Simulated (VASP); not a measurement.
Computed with PBE GGA with D3 dispersion (Becke-Johnson damping), VASP's PBE PAW potentials (set 64) (plane waves; VASP).

The input files of a VASP run:

INCAR:
```
SYSTEM = HfC
PREC = Accurate; ENCUT = 520; LREAL = .FALSE.
LASPH = .TRUE.
EDIFF = 1E-7; NELM = 100; ALGO = Normal
LMAXMIX = 6
ISMEAR = 1; SIGMA = 0.1
GGA = PE; IVDW = 12
ISIF = 2
LWAVE = .FALSE.; LCHARG = .FALSE.
```

KPOINTS:
```
Automatic mesh
0
Gamma
14 14 14
0 0 0
```

File POSCAR:
```
HfC
3.2314230
  0.0000000000   0.7071067091   0.7071067091
  0.7071067091   0.0000000000   0.7071067091
  0.7071067091   0.7071067091   0.0000000000
Hf C
1 1
Cart
  0.0000000000   0.0000000000   0.0000000000
  0.7071067091   0.7071067091   0.7071067091
```

POTCAR, in this order: Hf_pv C (PBE.64 set). Program: vasp_std.

What VASP printed:

### OSZICAR
```
       N       E                     dE             d eps       ncg     rms          rms(c)
DAV:   1     0.238322826889E+02    0.23832E+02   -0.78751E+03  2288   0.122E+03
DAV:   2    -0.224284149106E+02   -0.46261E+02   -0.43771E+02  2966   0.220E+02
DAV:   3    -0.241086120030E+02   -0.16802E+01   -0.16628E+01  2965   0.318E+01
DAV:   4    -0.241227385073E+02   -0.14127E-01   -0.14110E-01  2746   0.301E+00
DAV:   5    -0.241228931318E+02   -0.15462E-03   -0.15456E-03  2973   0.260E-01    0.628E+01
DAV:   6    -0.210587020351E+02    0.30642E+01   -0.19379E+01  2522   0.232E+01    0.440E+01
DAV:   7    -0.210067272428E+02    0.51975E-01   -0.55598E-01  2660   0.598E+00    0.250E+01
DAV:   8    -0.210007531635E+02    0.59741E-02   -0.38098E-02  2569   0.204E+00    0.511E+00
DAV:   9    -0.209964316936E+02    0.43215E-02   -0.21520E-02  2587   0.873E-01    0.181E+00
DAV:  10    -0.209962263643E+02    0.20533E-03   -0.78279E-04  2696   0.243E-01    0.344E-01
DAV:  11    -0.209962210562E+02    0.53081E-05   -0.14499E-04  2645   0.910E-02    0.648E-02
DAV:  12    -0.209962188183E+02    0.22379E-05   -0.49574E-06  2652   0.209E-02    0.599E-02
DAV:  13    -0.209962180942E+02    0.72412E-06   -0.56336E-07  2727   0.707E-03    0.183E-03
DAV:  14    -0.209962180880E+02    0.61509E-08   -0.77531E-09  1285   0.982E-04
   1 F= -.21752614E+02 E0= -.21752585E+02  d E =-.883443E-04
```

### OUTCAR
```
------------------------ aborting loop because EDIFF is reached ----------------------------------------
 Edisp (eV)   -0.75640
  FORCE on cell =-STRESS in cart. coord.  units (eV):
  Direction    XX          YY          ZZ          XY          YZ          ZX
  --------------------------------------------------------------------------------------
  Total       1.18624     1.18624     1.18624     0.00000     0.00000     0.00000
  in kB      79.65560    79.65560    79.65560     0.00000     0.00000     0.00000
  external pressure =       79.66 kB  Pullay stress =        0.00 kB
  volume of cell :       23.86
      direct lattice vectors                 reciprocal lattice vectors
     0.000000000  2.284960883  2.284960883    -0.218822127  0.218822127  0.218822127
     2.284960883  0.000000000  2.284960883     0.218822127 -0.218822127  0.218822127
     2.284960883  2.284960883  0.000000000     0.218822127  0.218822127 -0.218822127
 POSITION                                       TOTAL-FORCE (eV/Angst)
 -----------------------------------------------------------------------------------
      0.00000      0.00000      0.00000        -0.000000      0.000000      0.000000
      2.28496      2.28496      2.28496         0.000000     -0.000000     -0.000000
 -----------------------------------------------------------------------------------
    total drift:                                0.000000     -0.000000     -0.000000
  FREE ENERGIE OF THE ION-ELECTRON SYSTEM (eV)
  ---------------------------------------------------
  free  energy   TOTEN  =       -21.7526143450 eV

  energy  without entropy=      -21.7525260007  energy(sigma->0) =      -21.75258490
```
(Selected blocks of OUTCAR.)

The compound is HfC in the rock salt structure. This cell is one point of a volume scan, at 0.97 of the reference volume.
